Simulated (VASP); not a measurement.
All values below come from HSE06 screened hybrid, VASP's PBE PAW potentials (set 64) (plane waves; VASP 6.6.1).

VASP input:

KPOINTS:
```
Automatic mesh
0
Gamma
1 1 1
0 0 0
```

### INCAR
```
# general
SYSTEM  =Ga31As33
PREC    =Normal
ENCUT   =400
LREAL   =Auto
LASPH   =.TRUE.
ISYM    =0
NELECT  =260.0

# electronic loop
EDIFF   =1E-5
NELM    =50
NELMIN  =4
ALGO    =Normal
LMAXMIX =4

# smearing
ISMEAR  =0
SIGMA   =0.05

# functional
GGA     =PE
LHFCALC =.TRUE.
AEXX    =0.25
HFSCREEN=0.2
PRECFOCK=Fast

# ions
ISIF    =0

# output
LWAVE   =.FALSE.
LCHARG  =.FALSE.
```

POSCAR:
```
Ga31As33
11.522210
  1.0000000366   0.0000000000   0.0000000000
  0.0000000000   1.0000000366   0.0000000000
  0.0000000000   0.0000000000   1.0000000366
Ga As
31 33
Cartesian
  0.5000077062   0.0001810216   0.0001941499
  0.7502388160   0.2495765569   0.0005436271
  0.7502248186   0.0002060817   0.2498636262
  0.9999875252   0.0000063578   0.9999885810
  0.2499428541   0.2498310143   0.0000267948
  0.4999626981   0.4999305401   0.0002282060
  0.7502092374   0.7502499986   0.9997862464
  0.2499057918   0.0000867805   0.2499197809
  0.4982042247   0.2489173033   0.2489598323
  0.7517447803   0.5024470871   0.2484541696
  0.4999770941   0.0000717762   0.4999629219
  0.7516781090   0.2484328429   0.5022847197
  0.7502490480   0.9997771000   0.7502239126
  0.9999396786   0.4999828470   0.0002727934
  0.2496482566   0.7503486623   0.0004864842
  0.9999215382   0.2498661878   0.2498805193
  0.2486221805   0.4980331796   0.2485808560
  0.5022953824   0.7518503674   0.2483425864
  0.9998553229   0.9999812792   0.5001123004
  0.2485417134   0.2486109499   0.4980909978
  0.7512491889   0.7512388297   0.4981378047
  0.2497362728   0.0002787622   0.7502488073
  0.5021343868   0.2483401896   0.7518312337
  0.7517750101   0.4976096331   0.7518895409
  0.0002281901   0.7503216607   0.2498611625
  0.0000659359   0.4999740213   0.4999515905
  0.2483774333   0.7517794197   0.5021482024
  0.0003798670   0.2496406791   0.7502728695
  0.2478183539   0.5025417474   0.7522224962
  0.4977187798   0.7516840207   0.7518455508
  0.9996614167   0.7503886765   0.7501944561
  0.6251660739   0.1256401418   0.1258678761
  0.8744254032   0.3747717743   0.1257345327
  0.8744778623   0.1255941325   0.3747793412
  0.1249772104   0.1250019753   0.1249955153
  0.3750787561   0.3749797875   0.1247719423
  0.6250448669   0.6250884174   0.1245626059
  0.8750184820   0.8750398105   0.1249878711
  0.3750834433   0.1248009729   0.3750715566
  0.6316203521   0.3692080084   0.3692480658
  0.8755215429   0.6251817193   0.3750892177
  0.6250054350   0.1245368511   0.6250532840
  0.8756442688   0.3749335433   0.6251185984
  0.8750408350   0.1249541939   0.8750697461
  0.1255022057   0.6252036550   0.1256892444
  0.3747714930   0.8746125690   0.1256398624
  0.1246761332   0.3750251890   0.3750113524
  0.3686363803   0.6317539379   0.3685801046
  0.6250904029   0.8754308217   0.3750911194
  0.1255613704   0.1255026635   0.6252386327
  0.3682151677   0.3685736163   0.6322828039
  0.4996492711   0.4999906952   0.5005657525
  0.6311980126   0.6310538640   0.6319283761
  0.8742873679   0.8743917744   0.6252387008
  0.3747172188   0.1255161453   0.8745895195
  0.6251212608   0.3748651417   0.8757310523
  0.8745376172   0.6252590783   0.8745635628
  0.1255320889   0.8746348193   0.3747844703
  0.1244474947   0.6251688085   0.6250000554
  0.3749819477   0.8755272295   0.6250686524
  0.1254490667   0.3747006865   0.8747437718
  0.3748625455   0.6251502096   0.8757636249
  0.6252516629   0.8745699599   0.8745761555
  0.1249533569   0.8750603313   0.8750473099
```

POTCAR, in this order: Ga As (PBE.64 set). Program: vasp_gam. Read from the step before: WAVECAR.

What VASP printed:

**OSZICAR**
```
       N       E                     dE             d eps       ncg     rms          rms(c)
DAV:   1    -0.306996723654E+03   -0.30700E+03   -0.21779E+01   330   0.124E+01    0.135E+01
DAV:   2    -0.307118139604E+03   -0.12142E+00   -0.53294E-01   363   0.117E+00    0.898E+00
DAV:   3    -0.307065731420E+03    0.52408E-01   -0.30430E-02   369   0.306E-01    0.526E+00
DAV:   4    -0.307046450432E+03    0.19281E-01   -0.14214E-02   372   0.194E-01    0.298E+00
DAV:   5    -0.307040414772E+03    0.60357E-02   -0.41661E-03   390   0.103E-01    0.168E+00
DAV:   6    -0.307038335536E+03    0.20792E-02   -0.94521E-04   360   0.548E-02    0.936E-01
DAV:   7    -0.307037622319E+03    0.71322E-03   -0.29073E-04   378   0.327E-02    0.515E-01
DAV:   8    -0.307037396357E+03    0.22596E-03   -0.10200E-04   351   0.200E-02    0.281E-01
DAV:   9    -0.307037332400E+03    0.63957E-04   -0.33880E-05   288   0.119E-02    0.152E-01
DAV:  10    -0.307037318769E+03    0.13631E-04   -0.12197E-05   189   0.753E-03    0.827E-02
DAV:  11    -0.307037318917E+03   -0.14789E-06   -0.48031E-06   189   0.454E-03
   1 F= -.30703732E+03 E0= -.30703732E+03  d E =-.540383E-13
```

**OUTCAR**
```
------------------------ aborting loop because EDIFF is reached ----------------------------------------
  volume of cell :     1529.70
      direct lattice vectors                 reciprocal lattice vectors
    11.522210422  0.000000000  0.000000000     0.086788903  0.000000000  0.000000000
     0.000000000 11.522210422  0.000000000     0.000000000  0.086788903  0.000000000
     0.000000000  0.000000000 11.522210422     0.000000000  0.000000000  0.086788903
  FREE ENERGIE OF THE ION-ELECTRON SYSTEM (eV)
  ---------------------------------------------------
  free  energy   TOTEN  =      -307.0373189166 eV

  energy  without entropy=     -307.0373189166  energy(sigma->0) =     -307.03731892

  exchange ACFDT corr.  =         0.00000000  see jH, gK, PRB 81, 115126
```
(Selected blocks of OUTCAR.)

The cell is charged, with a uniform compensating background. The supercell is sampled at Γ alone, which is coarse: total energies, pressure and levels can be off, energies of defects by several tenths of an eV.

The cell is a supercell with a defect, built from GaAs (zinc blende): As_Ga, charge -2. This antisite is a double donor, so the two added electrons go into a state like the conduction band's edge, not a level bound to the defect: the energy isn't that of a true charge state of the defect. The cell's shape comes from a PBE relaxation. The run is not spin-polarised, so no state with unpaired spins was tried.
